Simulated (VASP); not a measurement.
NiAg2C2: single point with PBE

The system is NiAg2C2, a slab with vacuum.

```
CELL_PARAMETERS angstrom
-8.25831 0.00000 0.00000
-0.30300 2.87698 0.00000
0.00000 0.00000 -18.95061
ATOMIC_POSITIONS crystal
Ni 0.05073 0.42345 0.44853
C 0.13760 0.92238 0.48269
C 0.89149 0.50750 0.53452
Ag 0.36685 0.27619 0.55147
Ag 0.67250 0.08825 0.47788
```

The cell was built by a generator and needn't be a form met in nature.

| Item | Value |
| --- | --- |
| Program | VASP 6.6.1 |
| Task | single point |
| Functional | PBE |
| Potentials or basis | VASP PAW PBE potentials, release 64 (Ni, C, Ag) |
| Cutoff | 520 eV |
| k mesh | 3 × 6 × 1, shifted |
| Occupations | gaussian, width 0.2201 eV |
| Spin | collinear spin, zero start |
| Starting moments | [0.0, 0.0, 0.0, 0.0, 0.0] μB |

| Quantity | Value |
| --- | --- |
| Largest force | 3.071 eV/Å |
| Band gap on the k mesh | none (metal or under the smearing width) |
| Net moment | 0.00 μB per cell |
| Valence electrons inside the program's atomic spheres | Ni 9.58; C 2.25, 2.01; Ag 9.70, 9.71 |
| Work function of the upper face | 5.06 eV |
| Work function of the lower face | 4.55 eV |

Forces on the atoms (eV/Å):
```
Ni   1.827  1.859 -1.624
C   -1.346 -1.652 -0.509
C   -0.121 -0.070  2.198
Ag   0.483 -0.025  0.857
Ag  -0.843 -0.112 -0.922
```

Levels at points of the mesh, in eV from the Fermi level:
Spin up:
```
           k point  band 18  band 19  band 20  band 21  band 22  band 23
(0.50, 0.00, 0.00)    -1.94    -0.96    -0.61    -0.46     1.02     2.25
(0.50, 0.50, 0.00)    -1.79    -0.91    -0.31     0.34     1.40     1.91
```
Spin down:
| k point | band 16 | band 17 | band 18 | band 19 | band 20 | band 21 | band 22 | band 23 | band 24 | band 25 |
| --- | --- | --- | --- | --- | --- | --- | --- | --- | --- | --- |
| (0.50, 0.00, 0.00) | -2.60 | -2.30 | -1.94 | -0.96 | -0.61 | -0.46 | 1.02 | 2.25 | 2.58 | 3.18 |
| (0.50, 0.50, 0.00) | -2.21 | -2.02 | -1.79 | -0.91 | -0.31 | 0.34 | 1.40 | 1.91 | 3.36 | 3.81 |

Run time: 6.1 min on 1 thread of Intel(R) Xeon(R) 6975P-C (Granite Rapids) (shared host), peak memory 0.8 GiB.

Caveat: the k mesh is coarse (spacing up to 0.36 Å⁻¹), so the values aren't converged.
